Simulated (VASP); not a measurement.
TlBr (CsCl type) relaxed at rising pressure, in one space group throughout; other phases were not tried. The pressures are those reached. Method: PBE GGA, VASP's PBE PAW potentials (set 64) (plane waves; VASP).

```json
[
 {"P (GPa)": "0.07", "V (Å³/atom)": "33.110", "k-mesh": "7×7×7"},
 {"P (GPa)": "4.97", "V (Å³/atom)": "28.186", "k-mesh": "7×7×7"},
 {"P (GPa)": "10.01", "V (Å³/atom)": "25.628", "k-mesh": "7×7×7"},
 {"P (GPa)": "19.99", "V (Å³/atom)": "22.705", "k-mesh": "7×7×7"},
 {"P (GPa)": "30.00", "V (Å³/atom)": "20.861", "k-mesh": "8×8×8"}
]
```

A change of mesh leaves a small step in the series.

Fit an equation of state and predict the volume at 44.91 GPa.

Least squares on the third-order Birch-Murnaghan form, P = (3B0/2)(y⁷ − y⁵)[1 + (3/4)(B′ − 4)(y² − 1)] with y = (V0/V)^(1/3), gives V0 = 33.164 Å³/atom, B0 = 21 GPa and B′ = 4.8, and so 19.063 Å³/atom. The run gave 19.050 Å³/atom, -0.1 % from the fit.

Pressures at which the relaxation failed are left out.

The compound is TlBr in the CsCl type structure.
